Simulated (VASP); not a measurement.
# BaTiO3: structure and properties in VASP, part 4 of 6

What structure does BaTiO3 take at this level, and what are its properties? The start is a cell from a database of measured crystal structures.

VASP 6.6.1; AM05; plane waves and PAW (Ba_sv, Ti_sv, O).

So far, gap on the k-mesh (eV): step 2 (full relaxation (AM05)) 2.42; step 6 (density of states (AM05)) 2.42. The relaxed cell has a = 5.674, c = 6.986 Å (conventional setting).

## Step 7: Vibrations at Γ (AM05)

Zone-centre modes test whether the atoms sit at a minimum within this cell. IBRION = 8 takes the force constants from linear response, which needs tightly converged orbitals.

Contents of INCAR:

```
SYSTEM = BaTiO3
PREC = Accurate
ENCUT = 520
EDIFF = 1E-08
NELM = 100
ISMEAR = 0
SIGMA = 0.05
LREAL = .FALSE.
ALGO = Normal
GGA = AM
NBANDS = 26
LASPH = .TRUE.
LORBIT = 11
LWAVE = .FALSE.
LCHARG = .FALSE.
KPAR = 4
IBRION = 8
LEPSILON = .TRUE.
ISIF = 2
```

Contents of POSCAR:

```
BaTiO3
1.0
    2.8370144333      1.6379510467      2.3287586525
   -2.8370144333      1.6379510467      2.3287586525
    0.0000000000     -3.2759020935      2.3287586525
Ba Ti O
1 1 3
Direct
    0.9967691348      0.9967691348      0.9967691348
    0.4832457375      0.4832457375      0.4832457375
    0.5100358558      0.5100358558      0.0191134162
    0.0191134162      0.5100358558      0.5100358558
    0.5100358558      0.0191134162      0.5100358558
```

Contents of KPOINTS:

```
Automatic mesh
0
Gamma
6 6 6
0 0 0
```

Potentials, in the order of the species: Ba_sv, Ti_sv and O (PBE family, release 64).

Launch:

```bash
$ mpirun -np 4 vasp_std
```

What it wrote:

```text
[... set-up lines as in an earlier step ...]
 entering main loop
       N       E                     dE             d eps       ncg     rms          rms(c)
[... 13 cycles as in an earlier step ...]
DAV:  14    -0.408085612663E+02   -0.15152E-05   -0.55576E-06  2002   0.186E-02    0.657E-03
DAV:  15    -0.408085609514E+02    0.31484E-06   -0.16282E-06  2580   0.919E-03    0.146E-03
DAV:  16    -0.408085609531E+02   -0.16430E-08   -0.26099E-07  2234   0.444E-03    0.225E-03
DAV:  17    -0.408085608702E+02    0.82897E-07   -0.16137E-07  2238   0.413E-03    0.221E-04
DAV:  18    -0.408085608739E+02   -0.37744E-08   -0.11117E-08  1430   0.113E-03
   1 F= -.40808561E+02 E0= -.40808561E+02  d E =-.470157E-19
 Linear response reoptimize wavefunctions to high precision
DAV:   1    -0.408085608639E+02    0.10049E-07   -0.52772E-09  1580   0.825E-04
DAV:   2    -0.408085608640E+02   -0.88221E-10   -0.72777E-10   998   0.208E-04
 Linear response G [H, r] |phi>, progress :
  Direction:   1
       N       E                     dE             d eps       ncg     rms
RMM:   1    -0.162101667760E+03   -0.16210E+03   -0.19848E+03  2413   0.679E+02
RMM:   2    -0.144450744924E+03    0.17651E+02   -0.11121E+02  3059   0.652E+01
RMM:   3    -0.148472561764E+03   -0.40218E+01   -0.30464E+01  4096   0.207E+01
RMM:   4    -0.149121484481E+03   -0.64892E+00   -0.73303E+00  4338   0.957E+00
RMM:   5    -0.149372757507E+03   -0.25127E+00   -0.28768E+00  4403   0.521E+00
RMM:   6    -0.149483428050E+03   -0.11067E+00   -0.12610E+00  4369   0.311E+00
RMM:   7    -0.149538369925E+03   -0.54942E-01   -0.64601E-01  4382   0.193E+00
RMM:   8    -0.149553909756E+03   -0.15540E-01   -0.39402E-01  4387   0.125E+00
RMM:   9    -0.149572748279E+03   -0.18839E-01   -0.16717E-01  4339   0.841E-01
RMM:  10    -0.149580934115E+03   -0.81858E-02   -0.11668E-01  4345   0.596E-01
RMM:  11    -0.149588661183E+03   -0.77271E-02   -0.61202E-02  4300   0.417E-01
RMM:  12    -0.149592132541E+03   -0.34714E-02   -0.74195E-02  4287   0.304E-01
RMM:  13    -0.149594853616E+03   -0.27211E-02   -0.24701E-02  4251   0.227E-01
RMM:  14    -0.149596281355E+03   -0.14277E-02   -0.36348E-02  4281   0.171E-01
RMM:  15    -0.149597356752E+03   -0.10754E-02   -0.79418E-03  4224   0.132E-01
RMM:  16    -0.149598048720E+03   -0.69197E-03   -0.23780E-02  4235   0.106E-01
RMM:  17    -0.149598308960E+03   -0.26024E-03   -0.41383E-03  4166   0.860E-02
RMM:  18    -0.149598672010E+03   -0.36305E-03   -0.12664E-02  4172   0.720E-02
RMM:  19    -0.149598748312E+03   -0.76302E-04   -0.41432E-03  4122   0.625E-02
RMM:  20    -0.149598895723E+03   -0.14741E-03   -0.66092E-03  4116   0.551E-02
RMM:  21    -0.149598932153E+03   -0.36431E-04   -0.54855E-03  4070   0.496E-02
RMM:  22    -0.149598972264E+03   -0.40111E-04   -0.21033E-03  4058   0.455E-02
RMM:  23    -0.149598991049E+03   -0.18784E-04   -0.28089E-03  4004   0.427E-02
RMM:  24    -0.149598997257E+03   -0.62086E-05   -0.66755E-04  4009   0.408E-02
RMM:  25    -0.149599007193E+03   -0.99355E-05   -0.29449E-03  3952   0.394E-02
RMM:  26    -0.149599019204E+03   -0.12011E-04    0.47330E-04  3966   0.384E-02
RMM:  27    -0.149599017894E+03    0.13105E-05   -0.71370E-04  3915   0.375E-02
 Linear response G [H, r] |phi>, progress :
  Direction:   2
       N       E                     dE             d eps       ncg     rms
RMM:   1    -0.173340638259E+03   -0.17334E+03   -0.16859E+03  2448   0.693E+02
RMM:   2    -0.152926479124E+03    0.20414E+02   -0.12162E+02  3013   0.698E+01
RMM:   3    -0.157830599028E+03   -0.49041E+01   -0.40528E+01  4100   0.238E+01
RMM:   4    -0.158756918871E+03   -0.92632E+00   -0.10221E+01  4343   0.109E+01
RMM:   5    -0.159020516538E+03   -0.26360E+00   -0.34736E+00  4423   0.585E+00
RMM:   6    -0.159149953832E+03   -0.12944E+00   -0.15039E+00  4380   0.337E+00
RMM:   7    -0.159202980855E+03   -0.53027E-01   -0.67914E-01  4399   0.205E+00
RMM:   8    -0.159224197596E+03   -0.21217E-01   -0.30666E-01  4414   0.130E+00
RMM:   9    -0.159240126396E+03   -0.15929E-01   -0.10597E-01  4395   0.853E-01
RMM:  10    -0.159248244159E+03   -0.81178E-02   -0.47537E-02  4363   0.591E-01
RMM:  11    -0.159255880753E+03   -0.76366E-02   -0.81497E-02  4339   0.409E-01
RMM:  12    -0.159258690370E+03   -0.28096E-02   -0.43955E-02  4335   0.290E-01
RMM:  13    -0.159260524532E+03   -0.18342E-02   -0.25196E-02  4305   0.211E-01
RMM:  14    -0.159261705312E+03   -0.11808E-02   -0.15860E-02  4272   0.159E-01
RMM:  15    -0.159261920572E+03   -0.21526E-03   -0.37423E-03  4283   0.123E-01
RMM:  16    -0.159262520282E+03   -0.59971E-03   -0.22270E-03  4252   0.965E-02
RMM:  17    -0.159262775092E+03   -0.25481E-03   -0.39518E-03  4241   0.775E-02
RMM:  18    -0.159262932761E+03   -0.15767E-03   -0.17841E-03  4202   0.634E-02
RMM:  19    -0.159263119822E+03   -0.18706E-03   -0.30951E-03  4173   0.533E-02
RMM:  20    -0.159263158939E+03   -0.39118E-04   -0.13254E-03  4164   0.462E-02
RMM:  21    -0.159263252063E+03   -0.93123E-04   -0.17516E-03  4137   0.411E-02
RMM:  22    -0.159263270621E+03   -0.18559E-04   -0.21019E-03  4123   0.376E-02
RMM:  23    -0.159263283207E+03   -0.12585E-04   -0.18906E-03  4092   0.348E-02
RMM:  24    -0.159263301592E+03   -0.18385E-04   -0.16144E-03  4048   0.328E-02
RMM:  25    -0.159263314479E+03   -0.12887E-04   -0.21217E-03  4028   0.313E-02
RMM:  26    -0.159263319685E+03   -0.52060E-05   -0.18728E-03  4003   0.301E-02
RMM:  27    -0.159263326800E+03   -0.71152E-05   -0.18591E-03  3998   0.292E-02
RMM:  28    -0.159263331240E+03   -0.44398E-05   -0.16913E-03  3988   0.285E-02
 Linear response G [H, r] |phi>, progress :
  Direction:   3
       N       E                     dE             d eps       ncg     rms
RMM:   1    -0.170552135047E+03   -0.17055E+03   -0.18312E+03  2475   0.685E+02
RMM:   2    -0.147649108722E+03    0.22903E+02   -0.11448E+02  2967   0.671E+01
RMM:   3    -0.152210019606E+03   -0.45609E+01   -0.35591E+01  3964   0.223E+01
RMM:   4    -0.152938260603E+03   -0.72824E+00   -0.87914E+00  4167   0.102E+01
RMM:   5    -0.153195745096E+03   -0.25748E+00   -0.32941E+00  4265   0.561E+00
RMM:   6    -0.153322851617E+03   -0.12711E+00   -0.15076E+00  4256   0.327E+00
RMM:   7    -0.153372052621E+03   -0.49201E-01   -0.69423E-01  4267   0.202E+00
RMM:   8    -0.153393100431E+03   -0.21048E-01   -0.34294E-01  4278   0.131E+00
RMM:   9    -0.153407369855E+03   -0.14269E-01   -0.25532E-01  4278   0.868E-01
RMM:  10    -0.153416053564E+03   -0.86837E-02   -0.98060E-02  4195   0.603E-01
RMM:  11    -0.153422358633E+03   -0.63051E-02   -0.68556E-02  4187   0.418E-01
RMM:  12    -0.153425067350E+03   -0.27087E-02   -0.38347E-02  4145   0.299E-01
[...]
RMM:  16    -0.778793736399E+00   -0.70558E-06   -0.72883E-07  4211   0.103E-03    0.671E-05
RMM:  17    -0.778793244226E+00    0.49217E-06   -0.61861E-07  4137   0.906E-04    0.103E-04
RMM:  18    -0.778794992045E+00   -0.17478E-05   -0.61076E-07  3858   0.845E-04    0.402E-05
RMM:  19    -0.778795222965E+00   -0.23092E-06   -0.40481E-07  4181   0.764E-04    0.327E-05
RMM:  20    -0.778795214608E+00    0.83571E-08   -0.44742E-07  4249   0.718E-04    0.378E-05
RMM:  21    -0.778795228268E+00   -0.13660E-07   -0.36379E-07  4159   0.687E-04    0.429E-05
RMM:  22    -0.778795270615E+00   -0.42347E-07   -0.36494E-07  4100   0.664E-04    0.417E-05
RMM:  23    -0.778795277449E+00   -0.68345E-08   -0.41804E-07  4149   0.646E-04    0.438E-05
 first order change of Fermi-energy  -0.27518E+00
 force on displaced ion       2 direction 3 :   0.000   0.000  -9.822
 Born effective charge ion    2 direction 3 :   0.000  -0.000   5.237
 Linear response progress:
  Degree of freedom:   5/  7
       N       E                     dE             d eps       ncg     rms          rms(c)
RMM:   1    -0.373267701957E+00   -0.37327E+00    0.19124E-01 12599   0.281E+00
RMM:   2    -0.364548586259E+00    0.87191E-02   -0.17695E-02 10941   0.551E-01    0.102E-01
RMM:   3    -0.366041722649E+00   -0.14931E-02   -0.29819E-03 12510   0.198E-01    0.535E-02
RMM:   4    -0.367488004558E+00   -0.14463E-02   -0.92656E-04 12000   0.124E-01    0.167E-02
RMM:   5    -0.367642086255E+00   -0.15408E-03   -0.36704E-04 13985   0.539E-02    0.789E-03
RMM:   6    -0.367667604982E+00   -0.25519E-04   -0.16253E-04 14230   0.302E-02    0.301E-03
RMM:   7    -0.367654034639E+00    0.13570E-04   -0.15489E-04 14895   0.194E-02    0.123E-03
RMM:   8    -0.367660046128E+00   -0.60115E-05   -0.79544E-05 14138   0.135E-02    0.782E-04
RMM:   9    -0.367657831391E+00    0.22147E-05   -0.82345E-05 14762   0.966E-03    0.411E-04
RMM:  10    -0.367660059065E+00   -0.22277E-05   -0.67759E-05 14618   0.736E-03    0.260E-04
RMM:  11    -0.367662144374E+00   -0.20853E-05   -0.40343E-05 14720   0.567E-03    0.121E-04
RMM:  12    -0.367662771653E+00   -0.62728E-06   -0.42675E-05 14898   0.442E-03    0.129E-04
RMM:  13    -0.367663658442E+00   -0.88679E-06   -0.27473E-05 14561   0.353E-03    0.949E-05
RMM:  14    -0.367664114925E+00   -0.45648E-06   -0.18384E-05 15102   0.288E-03    0.123E-04
RMM:  15    -0.367663889144E+00    0.22578E-06   -0.22391E-05 13801   0.241E-03    0.287E-04
RMM:  16    -0.367664440179E+00   -0.55104E-06   -0.13888E-05 13831   0.203E-03    0.198E-04
RMM:  17    -0.367664871387E+00   -0.43121E-06   -0.20202E-05 14300   0.172E-03    0.145E-04
RMM:  18    -0.367665103990E+00   -0.23260E-06   -0.93337E-06 14753   0.149E-03    0.139E-04
RMM:  19    -0.367665199798E+00   -0.95807E-07   -0.13546E-05 14805   0.130E-03    0.143E-04
RMM:  20    -0.367665417883E+00   -0.21809E-06   -0.82687E-06 13815   0.117E-03    0.118E-04
RMM:  21    -0.367665459406E+00   -0.41523E-07   -0.11399E-05 15041   0.105E-03    0.125E-04
 first order change of Fermi-energy   0.17724E-04
 force on displaced ion       3 direction 1 :  -5.444   0.001  -0.003
 Born effective charge ion    3 direction 1 :  -1.926  -0.001   0.000
 Linear response progress:
  Degree of freedom:   6/  7
       N       E                     dE             d eps       ncg     rms          rms(c)
RMM:   1    -0.387403836431E+00   -0.38740E+00    0.12002E-01  8464   0.331E+00
RMM:   2    -0.367132580444E+00    0.20271E-01   -0.20138E-02  6757   0.861E-01    0.233E-01
RMM:   3    -0.368984163933E+00   -0.18516E-02   -0.55787E-03  7174   0.369E-01    0.171E-01
RMM:   4    -0.369911784125E+00   -0.92762E-03   -0.22437E-03  7541   0.226E-01    0.877E-02
RMM:   5    -0.370908906646E+00   -0.99712E-03   -0.78098E-04  7659   0.145E-01    0.310E-02
RMM:   6    -0.371076301967E+00   -0.16740E-03   -0.37647E-04  8840   0.753E-02    0.171E-02
RMM:   7    -0.371102735609E+00   -0.26434E-04   -0.91990E-05  8608   0.406E-02    0.685E-03
RMM:   8    -0.371074830885E+00    0.27905E-04   -0.46580E-05  8511   0.245E-02    0.261E-03
RMM:   9    -0.371084312795E+00   -0.94819E-05   -0.31811E-05  8943   0.143E-02    0.139E-03
RMM:  10    -0.371084422332E+00   -0.10954E-06   -0.27950E-05  8884   0.891E-03    0.603E-04
RMM:  11    -0.371086715266E+00   -0.22929E-05   -0.24466E-05  8871   0.582E-03    0.369E-04
RMM:  12    -0.371086109628E+00    0.60564E-06   -0.11578E-05  8910   0.395E-03    0.351E-04
RMM:  13    -0.371086610588E+00   -0.50096E-06   -0.11543E-05  9120   0.273E-03    0.236E-04
RMM:  14    -0.371086584088E+00    0.26500E-07   -0.67583E-06  9229   0.200E-03    0.198E-04
RMM:  15    -0.371086751403E+00   -0.16731E-06   -0.49500E-06  8924   0.156E-03    0.142E-04
RMM:  16    -0.371086910436E+00   -0.15903E-06   -0.17520E-06  8318   0.137E-03    0.133E-04
RMM:  17    -0.371086788225E+00    0.12221E-06   -0.23417E-06  8595   0.117E-03    0.410E-05
RMM:  18    -0.371086845707E+00   -0.57483E-07   -0.11480E-06  9165   0.100E-03    0.256E-05
RMM:  19    -0.371086869358E+00   -0.23650E-07   -0.16486E-06  9249   0.905E-04    0.275E-05
RMM:  20    -0.371086880623E+00   -0.11265E-07   -0.12637E-06  9089   0.840E-04    0.242E-05
RMM:  21    -0.371086902966E+00   -0.22344E-07   -0.55993E-07  9234   0.794E-04    0.260E-05
 first order change of Fermi-energy  -0.10712E+00
 force on displaced ion       3 direction 2 :   0.000  -9.161   2.041
 Born effective charge ion    3 direction 2 :   0.000  -4.206   1.171
 Linear response progress:
  Degree of freedom:   7/  7
       N       E                     dE             d eps       ncg     rms          rms(c)
RMM:   1    -0.380270705795E+00   -0.38027E+00    0.14777E-01  8348   0.305E+00
RMM:   2    -0.365363252990E+00    0.14907E-01   -0.19477E-02  6783   0.747E-01    0.159E-01
RMM:   3    -0.367104506513E+00   -0.17413E-02   -0.41081E-03  7359   0.293E-01    0.109E-01
RMM:   4    -0.368006795196E+00   -0.90229E-03   -0.15254E-03  7709   0.177E-01    0.583E-02
RMM:   5    -0.368793781887E+00   -0.78699E-03   -0.55865E-04  7675   0.117E-01    0.215E-02
RMM:   6    -0.368911900990E+00   -0.11812E-03   -0.32389E-04  8949   0.626E-02    0.107E-02
RMM:   7    -0.368937505422E+00   -0.25604E-04   -0.96918E-05  8809   0.351E-02    0.430E-03
RMM:   8    -0.368918121350E+00    0.19384E-04   -0.54965E-05  8664   0.219E-02    0.185E-03
RMM:   9    -0.368926494675E+00   -0.83733E-05   -0.45088E-05  9020   0.137E-02    0.111E-03
RMM:  10    -0.368927669945E+00   -0.11753E-05   -0.13747E-05  8842   0.917E-03    0.446E-04
RMM:  11    -0.368930304880E+00   -0.26349E-05   -0.16630E-05  9061   0.627E-03    0.243E-04
RMM:  12    -0.368929887483E+00    0.41740E-06   -0.57464E-06  8924   0.446E-03    0.364E-04
RMM:  13    -0.368930702305E+00   -0.81482E-06   -0.66778E-06  9000   0.324E-03    0.251E-04
RMM:  14    -0.368930876358E+00   -0.17405E-06   -0.12014E-06  9286   0.242E-03    0.298E-04
RMM:  15    -0.368930708934E+00    0.16742E-06   -0.15351E-06  9039   0.188E-03    0.404E-04
RMM:  16    -0.368931986170E+00   -0.12772E-05   -0.95441E-07  8119   0.172E-03    0.892E-05
RMM:  17    -0.368932416004E+00   -0.42983E-06   -0.89216E-07  8846   0.136E-03    0.994E-05
RMM:  18    -0.368932649079E+00   -0.23307E-06   -0.23663E-07  8865   0.113E-03    0.128E-04
RMM:  19    -0.368932554102E+00    0.94977E-07   -0.11865E-06  8776   0.990E-04    0.890E-05
RMM:  20    -0.368932369932E+00    0.18417E-06   -0.48485E-07  8521   0.900E-04    0.411E-05
RMM:  21    -0.368932491759E+00   -0.12183E-06   -0.10988E-06  8501   0.821E-04    0.622E-05
RMM:  22    -0.368932478965E+00    0.12794E-07   -0.67189E-07  9134   0.744E-04    0.578E-05
RMM:  23    -0.368932466098E+00    0.12867E-07   -0.80398E-07  9012   0.696E-04    0.511E-05
RMM:  24    -0.368932470478E+00   -0.43808E-08   -0.57594E-07  9158   0.660E-04    0.478E-05
RMM:  25    -0.368932487226E+00   -0.16748E-07   -0.76099E-07  8753   0.634E-04    0.519E-05
 first order change of Fermi-energy   0.69730E-01
 force on displaced ion       3 direction 3 :   0.000   2.032  -6.813
 Born effective charge ion    3 direction 3 :   0.000   1.404  -2.658
 Born effective charges drift removed
 Linear response finished
```

The job ended after 14 min (4 MPI ranks of AMD EPYC 9R14 (Zen 4), shared host; peak memory 2.5 GiB).

[end of part 4 of 6]

[Lines on the potential files, build, host, timing and source positions are cut from VASP's logs without a mark.]

[Logs are printed without paths, hosts, clocks, repeated set-up lines and the standing remarks that a program may print on its own settings, such as how far it seeks lower states.]

[Hosts, paths, dates, database ids (printed as entryN), source tags and the programs' standing remarks are cut or masked in the printed files.]

[A measured line is paired with the nearest computed mode of its activity, which favours agreement.]

[In band tables of VASP the shares of atoms and orbitals are scaled to a sum of 1 inside the atoms' spheres.]
